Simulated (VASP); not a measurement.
# Sn3Te2Se in VASP: single point with PBE

Aim: the single point of Sn3Te2Se with PBE.

All numbers are computed with VASP 6.6.1; they aren't measurements. Logs are shortened: lines on timing, memory, paths and dates and some standing lists are left out, and cuts for length are marked.

### 1 The cell of the first run

The cell holds a disordered packing, 12 atoms: a = 6.219 Å, b = 8.327 Å, c = 8.348 Å, α = 103.69°, β = 91.55°, γ = 75.92°.

### 2 Single point, PBE

Contents of INCAR:

```
SYSTEM = Sn3Te2Se
ALGO = Normal ; EDIFF = 1E-6
ENCUT = 400 ; GGA = PE
GGA_COMPAT = .FALSE. ; ISIF = 2
ISMEAR = 0 ; ISYM = 0
LASPH = .TRUE. ; LCHARG = .FALSE.
LREAL = .FALSE. ; LWAVE = .FALSE.
NBANDS = 72 ; NELM = 120
PREC = Accurate ; SIGMA = 0.1
```

Contents of KPOINTS:

```
Automatic mesh
0
Gamma
  2 2 2
  0.5 0.5 0.5
```

Contents of POSCAR:

```
Sn3Te2Se
1.0
    6.1590645257      0.8585407317     -0.0714335339
    0.8879298650      8.2231647724     -0.9669468748
    0.0115975016     -1.0284491870      8.2846750670
Sn Te Se
6 4 2
Direct
   -0.1911262034      0.5648423702      0.8987975820
    0.4888595309      0.2907738187      1.0933622389
    0.4524267437      0.3104477646      0.6415325314
    0.0915103755      0.9677740765      0.7771054167
    0.4504947979      0.7412081769      0.1874255538
    0.8567709266      0.5820107484      0.4353324493
    0.5769189581     -0.0026250210      0.7939242799
    0.3019361780      0.6530555351      0.4845382817
    0.5821751243      0.0694352124      0.3238525459
    0.9855999524      0.3206230136      0.1049205640
    1.0772051315      0.7862962382      1.0153600705
    0.9809377822      0.3253485213      0.6119204405
```

Potentials or basis: VASP PAW PBE potentials, release 64 (Sn_d, Te, Se).

Started as:

```
$ cat potpaw_PBE.64/Sn_d/POTCAR potpaw_PBE.64/Te/POTCAR potpaw_PBE.64/Se/POTCAR > POTCAR
$ mpirun -np 1 vasp_std > vasp.out
```

OUTCAR:

```text
SYSTEM = Sn3Te2Se
   EDIFF = 1E-6
   ENCUT = 400
   GGA = PE
   ISIF = 2
   ISMEAR = 0
   ISYM = 0
   LASPH = .TRUE.
   LREAL = .FALSE.
   NELM = 120
   PREC = Accurate

 ion  position               nearest neighbor table
   1  0.809  0.565  0.899-  11 2.77  12 2.77  10 2.96   5 3.15   3 3.73
   2  0.489  0.291  0.093-   9 2.92   7 3.01  10 3.08  10 3.16   5 3.59
   3  0.452  0.310  0.642-  12 2.91   9 2.92   7 3.09   8 3.34   1 3.73
   4  0.092  0.968  0.777-  11 2.78   7 3.08   7 3.15   8 3.17  10 3.45
   5  0.450  0.741  0.187-  11 2.69   8 2.98   9 3.00   1 3.15   6 3.44   2 3.59
   6  0.857  0.582  0.435-  12 2.82   8 2.97  10 3.07   8 3.38   5 3.44
   7  0.577  0.997  0.794-   2 3.01   4 3.08   3 3.09   4 3.15
   8  0.302  0.653  0.485-   6 2.97   5 2.98   4 3.17   3 3.34   6 3.38
   9  0.582  0.069  0.324-   3 2.92   2 2.92   5 3.00
  10  0.986  0.321  0.105-   1 2.96   6 3.07   2 3.08   2 3.16   4 3.45
  11  0.077  0.786  0.015-   5 2.69   1 2.77   4 2.78
  12  0.981  0.325  0.612-   1 2.77   6 2.82   3 2.91

IMPORTANT INFORMATION: All symmetrisations will be switched off!
NOSYMM: (Re-)initialisation of all symmetry stuff for point group C_1.

----------------------------------------------------------------------------------------

                                     Primitive cell

  volume of cell :     407.2159

  direct lattice vectors                    reciprocal lattice vectors
     6.159064526  0.858540732 -0.071433534     0.164855548 -0.018092185 -0.002476718
     0.887929865  8.223164772 -0.966946875    -0.017286324  0.125306214  0.015579555
     0.011597502 -1.028449187  8.284675067    -0.000596130  0.014469133  0.122501809

  length of vectors
     6.219024905  8.327295154  8.348274265     0.165863839  0.127448762  0.123354791

  position of ions in fractional coordinates (direct lattice)
     0.808873797  0.564842370  0.898797582
     0.488859531  0.290773819  0.093362239
     0.452426744  0.310447765  0.641532531
     0.091510376  0.967774076  0.777105417
     0.450494798  0.741208177  0.187425554
     0.856770927  0.582010748  0.435332449
     0.576918958  0.997374979  0.793924280
     0.301936178  0.653055535  0.484538282
     0.582175124  0.069435212  0.323852546
     0.985599952  0.320623014  0.104920564
     0.077205132  0.786296238  0.015360071
     0.980937782  0.325348521  0.611920441

  ion indices of the primitive-cell ions
   primitive index   ion index
                 1           1
                 2           2
                 3           3
                 4           4
                 5           5
                 6           6
[... 69 lines left out ...]
   NUPDOWN=      -1.0000    fix difference up-down
   EMIN   =  10.00;   EMAX   =-10.00  energy-range for DOS
   EFERMI =   0.00;   METHOD = LEGACY
   ISMEAR =     0;   SIGMA  =   0.10  broadening in eV -4-tet -1-fermi 0-gaus
   EFERMI_NEDOS =   21; number of points for ismear=-14 and -15
   IALGO  =     38    algorithm
   IMIX   =      4    mixing-type and parameters
     AMIX     =   0.40;   BMIX     =  1.00
     AMIX_MAG =   1.60;   BMIX_MAG =  1.00
  volume/ion in A,a.u.               =      33.93       229.00
  Fermi-wavevector in a.u.,A,eV,Ry     =   1.089416  2.058697 16.147760  1.186827
  Thomas-Fermi vector in A             =   2.225619
   LORBIT       =      0    0 simple, 1 ext, 2 COOP (PROOUT), +10 PAW based schemes
   GGA     = PE    functional components
   LHFCALC =     F    Hartree Fock is set to
   AEXX    =    0.0000 exact exchange contribution
   IVDW    =     0    specifies the selected vdW correction
   LEPSILON=     F    determine dielectric tensor
   LRPA    =     F    only Hartree local field effects (RPA)
 non-spin polarized calculation
 Gauss-broadening in eV      SIGMA  =   0.10
  energy-cutoff  :      400.00
  volume of cell :      407.22
 maximum number of plane-waves:      7418
 NGX is ok and might be reduce to    42
   NGX = 21   NGY = 27   NGZ = 27

 number of electron     120.0000030 magnetization

 Free energy of the ion-electron system (eV)
  ---------------------------------------------------
  ext. energy  EPLUGINS =         0.00000000
  ---------------------------------------------------
  free energy    TOTEN  =       -46.29769392 eV

  energy without entropy =      -46.29769392  energy(sigma->0) =      -46.29769392

 E-fermi :   5.0135     XC(G=0):  -8.8662

 val. band max:        4.5489373904   @ k =  -0.2500   0.2500   0.2500
 cond. band min:       5.4922722082   @ k =  -0.2500  -0.2500   0.2500
 fundamental gap:      0.9433348178
 Fermi energy:         5.0134552271

 k-point     1 :       0.2500    0.2500    0.2500
  band No.  band energies     occupation
      1     -16.7686      2.00000
      2     -16.7385      2.00000
      3     -16.7337      2.00000
      4     -16.7136      2.00000
      5     -16.7077      2.00000
      6     -16.6977      2.00000
[... 289 lines left out ...]
     71       8.0969      0.00000
     72       8.3044      0.00000

------------------------ aborting loop because EDIFF is reached ----------------------------------------

  FORCE on cell =-STRESS in cart. coord.  units (eV):
  Direction    XX          YY          ZZ          XY          YZ          ZX
  --------------------------------------------------------------------------------------
  -------------------------------------------------------------------------------------
  Total       -0.1081562     -0.0431856     -0.0412724     -0.0360656     -0.1033127     -0.0449100
  in kB       -0.4255368     -0.1699125     -0.1623847     -0.1418987     -0.4064805     -0.1766971
  external PRESSURE =      -0.2526114 kB  Pullay stress =       0.0000000 kB

 VOLUME and BASIS-vectors are now :
 -----------------------------------------------------------------------------
  energy-cutoff  :      400.00
  volume of cell :      407.22
      direct lattice vectors                 reciprocal lattice vectors
     6.159064526  0.858540732 -0.071433534     0.164855548 -0.018092185 -0.002476718
     0.887929865  8.223164772 -0.966946875    -0.017286324  0.125306214  0.015579555
     0.011597502 -1.028449187  8.284675067    -0.000596130  0.014469133  0.122501809

 POSITION                                       TOTAL-FORCE (eV/Angst)
 -----------------------------------------------------------------------------------
      5.49387      4.41488      6.84229        -0.018973      0.017688     -0.000663
      3.27019      2.71477      0.45739        -0.001127      0.008046      0.000180
      3.06962      2.28151      4.98238         0.004530      0.020610      0.005169
      1.43195      7.23752      5.49574         0.019056      0.007105     -0.004044
      3.43494      6.28909      0.80387         0.011183     -0.010643     -0.028252
      5.79874      5.07383      2.98261        -0.007187      0.007570     -0.003708
      4.44809      7.88038      5.57178        -0.010008     -0.017828      0.008577
      2.44513      5.13108      3.36120        -0.000395     -0.005727      0.009286
      3.65106      0.73773      2.57429        -0.003243     -0.008013     -0.010619
      6.35628      3.37481      0.48880         0.008445     -0.021516      0.010177
      1.17387      6.51633     -0.63857        -0.001140      0.010843      0.010062
      6.33764      2.88824      4.68490        -0.001142     -0.008134      0.003835
 -----------------------------------------------------------------------------------
    total drift:                                0.002434      0.000880     -0.001028

  FREE ENERGIE OF THE ION-ELECTRON SYSTEM (eV)
  ---------------------------------------------------
  free  energy   TOTEN  =       -46.2976939220 eV

  energy  without entropy=      -46.2976939220  energy(sigma->0) =      -46.29769392
```

stdout:

```text
POSCAR found type information on POSCAR SnTeSe
 POSCAR found :  3 types and      12 ions
 scaLAPACK will be used
 LDA part: xc-table for (Slater+PW92), standard interpolation
 POSCAR, INCAR and KPOINTS ok, starting setup
 FFT: planning ... GRIDC
 FFT: planning ... GRID_SOFT
 FFT: planning ... GRID
 WAVECAR not read
 entering main loop
```

Run time: 2 min. Hardware: 1 thread of Intel Xeon 8259CL, shared host; peak memory 0.36 GiB.

What came out:

```yaml
Free_energy: -46.2977 eV
Pressure: 0.0 GPa
Largest_force: 0.032 eV/Å
Band_gap_on_the_k_mesh: 0.94 eV (least direct gap 1.15 eV)
```

Forces in eV/Å, atoms in the order of the input:
```
Sn  -0.019  0.018 -0.001
Sn  -0.001  0.008  0.000
Sn   0.005  0.021  0.005
Sn   0.019  0.007 -0.004
Sn   0.011 -0.011 -0.028
Sn  -0.007  0.008 -0.004
Te  -0.010 -0.018  0.009
Te   0.000 -0.006  0.009
Te  -0.003 -0.008 -0.011
Te   0.008 -0.022  0.010
Se  -0.001  0.011  0.010
Se  -0.001 -0.008  0.004
```

Caveat: spin-orbit coupling is left out, which moves the levels of the heavy elements.
